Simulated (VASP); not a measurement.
All values below come from PBE GGA, VASP's PBE PAW potentials (set 64) (plane waves; VASP).

VASP input:

KPOINTS:
```
Automatic mesh
0
Gamma
11 11 11
0 0 0
```

**POSCAR**
```
Si2Ni
1
    0.0000000000     2.7157780000     2.7157780000
    2.7157780000     0.0000000000     2.7157780000
    2.7157780000     2.7157780000     0.0000000000
Si Ni
2 1
Direct
  0.2361330000   0.2455040000   0.2673870000
  0.7498110000   0.7716290000   0.7329850000
  0.0140560000  -0.0171330000  -0.0003720000
```

INCAR:
```
SYSTEM=Si2Ni
PREC=Accurate; ENCUT=300; LREAL=F
LASPH=T
EDIFF=1E-6; NELM=100; ALGO=Normal
LMAXMIX=4
ISMEAR=0; SIGMA=0.05
GGA=PE
IBRION=2; NSW=50; ISIF=2
EDIFFG=-0.03
LWAVE=F; LCHARG=F
```

POTCAR, in this order: Si Ni (PBE.64 set). Program: vasp_std.

Task: Predict the energy per atom (σ→0), band gap (on the k-mesh).

Result: 
| Item | Value |
|---|---|
| energy per atom (σ→0) | -5.788 eV/atom |
| band gap (on the k-mesh) | none (metal, semimetal or under 0.01 eV) |

File OSZICAR:
```
...
       N       E                     dE             d eps       ncg     rms          rms(c)
DAV:   1    -0.173641211990E+02   -0.69830E-03   -0.99403E-02 17616   0.238E+00    0.554E-02
DAV:   2    -0.173642041555E+02   -0.82957E-04   -0.11253E-03 22987   0.364E-01    0.347E-02
DAV:   3    -0.173641868121E+02    0.17343E-04   -0.40882E-05 21715   0.120E-01    0.215E-02
DAV:   4    -0.173641828580E+02    0.39541E-05   -0.39594E-05 22850   0.147E-01    0.122E-02
DAV:   5    -0.173641811530E+02    0.17050E-05   -0.65903E-06 20322   0.606E-02    0.212E-03
DAV:   6    -0.173641810427E+02    0.11030E-06   -0.48270E-07 11603   0.634E-03
   5 F= -.17364181E+02 E0= -.17363427E+02  d E =-.758491E-03
```

The structure comes from a computed database's Si2Ni entry; how it stands against other phases isn't given here. In the starting cell atoms are displaced from their ideal sites. This run relaxes the ions in a fixed cell. The run is one of a series of settings (EDIFFG = -0.03, IBRION = 2, NSW = 50 against the base run), some of them coarse on purpose. The run is not spin-polarised, so no magnetic state was tried.
